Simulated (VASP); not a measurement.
These are PBEsol GGA, VASP's PBE PAW potentials (set 64) (plane waves; VASP) values and carry that method's errors.

Input for VASP

**POSCAR**
```
Tc(001) slab
55.9172020
  0.0486418755   0.0000000000   0.0000000000
 -0.0243209377   0.0421251068   0.0000000000
  0.0000000000   0.0000000000   0.4999999975
Tc
6
Cartesian
  0.0243209621   0.0140416882   0.1900804436
 -0.0000000243   0.0280834186   0.1538506451
  0.0243209621   0.0140416882   0.2686790214
 -0.0000000243   0.0280834186   0.2313209761
  0.0243209621   0.0140416882   0.3461493524
 -0.0000000243   0.0280834186   0.3099195539
```

### KPOINTS
```
Automatic
0
gamma
 12 12 1
```

### INCAR
```
SYSTEM = Tc(001) slab
PREC = Normal
ENCUT = 400
EDIFF = 1E-6
NELM = 100
ALGO = Normal
LREAL = .FALSE.
LASPH = .TRUE.
ISMEAR = 1
SIGMA = 0.1
GGA = PS
LMAXMIX = 4
LWAVE = .FALSE.
LCHARG = .FALSE.
NELMIN = 4
LDIPOL = .TRUE.
IDIPOL = 3
DIPOL = 0.5 0.5 0.5
LVHAR = .TRUE.
LORBIT = 11
```

POTCAR, in this order: Tc_pv (PBE.64 set). Program: vasp_std. Read from the step before: WAVECAR.

Output

File OSZICAR:
```
       N       E                     dE             d eps       ncg     rms          rms(c)
DAV:   1    -0.655490619649E+02   -0.65549E+02   -0.57014E-04  2460   0.169E-01    0.565E-02
DAV:   2    -0.655496977007E+02   -0.63574E-03   -0.59666E-03  2526   0.600E-01    0.153E-01
DAV:   3    -0.655490746762E+02    0.62302E-03   -0.46766E-03  2594   0.519E-01    0.734E-02
DAV:   4    -0.655489678615E+02    0.10681E-03   -0.65635E-04  2354   0.176E-01    0.677E-03
DAV:   5    -0.655489680397E+02   -0.17819E-06   -0.20819E-05  1914   0.276E-02    0.261E-03
DAV:   6    -0.655489679933E+02    0.46386E-07   -0.12349E-06  1368   0.771E-03
   1 F= -.65548968E+02 E0= -.65548119E+02  d E =-.254816E-02
```

### OUTCAR
```
------------------------ aborting loop because EDIFF is reached ----------------------------------------
  FORCE on cell =-STRESS in cart. coord.  units (eV):
  Direction    XX          YY          ZZ          XY          YZ          ZX
  --------------------------------------------------------------------------------------
  Total       -2.6123207     -2.6123215     -0.8625978     -0.0000000     -0.0000000      0.0000000
  in kB      -23.3657348    -23.3657426     -7.7154512     -0.0000000     -0.0000000      0.0000000
  external PRESSURE =     -18.1489762 kB  Pullay stress =       0.0000000 kB
  volume of cell :      179.13
      direct lattice vectors                 reciprocal lattice vectors
     2.719917577  0.000000000  0.000000000     0.367658200  0.212267525  0.000000000
    -1.359958788  2.355518108  0.000000000     0.000000000  0.424535051  0.000000000
     0.000000000  0.000000000 27.958600859     0.000000000  0.000000000  0.035767169
 POSITION                                       TOTAL-FORCE (eV/Angst)
 -----------------------------------------------------------------------------------
      1.35996      0.78517     10.62877         0.000000     -0.000000      0.020511
     -0.00000      1.57035      8.60290        -0.000000      0.000000      0.008688
      1.35996      0.78517     15.02378         0.000000     -0.000000      0.002334
     -0.00000      1.57035     12.93482         0.000000      0.000000     -0.002334
      1.35996      0.78517     19.35570         0.000000     -0.000000     -0.008688
     -0.00000      1.57035     17.32983        -0.000000      0.000000     -0.020511
 -----------------------------------------------------------------------------------
    total drift:                                0.000000      0.000000      0.000000
  FREE ENERGIE OF THE ION-ELECTRON SYSTEM (eV)
  ---------------------------------------------------
  free  energy   TOTEN  =       -65.5489679933 eV

  energy  without entropy=      -65.5464198357  energy(sigma->0) =      -65.54811861

 total charge

# of ion       s       p       d       tot
------------------------------------------
    1        0.493   6.534   5.177  12.204
    2        0.484   6.392   5.187  12.063
    3        0.488   6.516   5.157  12.162
    4        0.488   6.516   5.157  12.162
    5        0.484   6.392   5.187  12.063
    6        0.493   6.534   5.177  12.204
--------------------------------------------------
tot          2.930  38.885  31.043  72.858
```
(Selected blocks of OUTCAR.)

The cell is a thin slab with vacuum, built from Tc (hcp): (001) face.
